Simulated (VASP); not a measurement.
VASP runs on DyBi (a trial cell in the CsCl structure, space group Pm-3m) share one base input (PBE GGA, plane waves, VASP's PBE PAW potentials (set 64)) and change the settings named in each case.

### INCAR
```
ALGO  =  Normal
EDIFF  =  1E-6
ENCUT  =  400
GGA  =  PE
ISIF  =  2
ISMEAR  =  1
LASPH  =  .TRUE.
LCHARG  =  .FALSE.
LMAXMIX  =  6
LREAL  =  .FALSE.
LWAVE  =  .FALSE.
NELM  =  100
PREC  =  Accurate
SIGMA  =  0.1
SYSTEM  =  DyBi
```

KPOINTS:
```
Automatic mesh
0
Gamma
  9 9 9
```

File POSCAR:
```
DyBi
1
    3.8973380000     0.0000000000     0.0000000000
    0.0000000000     3.8973380000     0.0000000000
    0.0000000000     0.0000000000     3.8973380000
Dy Bi
1 1
Direct
  0.0000000000   0.0000000000   0.0000000000
  0.5000000000   0.5000000000   0.5000000000
```

POTCAR, in this order: Dy_3 Bi_d (PBE.64 set). Program: vasp_std.

```
change                                E(σ→0) (eV/atom)  pressure (GPa)  −TS (eV)  irreducible k-points
------------------------------------  ----------------  --------------  --------  --------------------
base run                                       -4.8091           -0.64    0.0028                    35
KPOINTS 2×2×2 Monkhorst-Pack mesh              -5.4943           -0.88    0.0116                     1
KPOINTS 5×5×5 Monkhorst-Pack mesh              -4.8034           -0.94   -0.0038                    10
KPOINTS 8×8×8 Monkhorst-Pack mesh              -4.8223           -0.44   -0.0030                    20
KPOINTS 11×11×11 Monkhorst-Pack mesh               [?]           -0.64   -0.0005                    56
```

Task: Fill in the missing entry.

Result: 
- KPOINTS 11×11×11 Monkhorst-Pack mesh, E(σ→0) (eV/atom): -4.8154

The 4f electrons are frozen in the core of the lanthanide potential, so 4f levels and their magnetism are missing. Unless said otherwise, spin-orbit coupling is left out, though it shifts the bands of the heavy elements here.

Left out are runs that ran out of time, are held back, or changed the cell or the kind of run, fixed moments of cells without a moment, rows past the twelfth, gaps on odd meshes, pressures of charged cells and columns that move by less than the noise.

The structure was generated: DyBi was put into the CsCl type (Pm-3m), which need not be its known phase. The cell was not relaxed at this level.
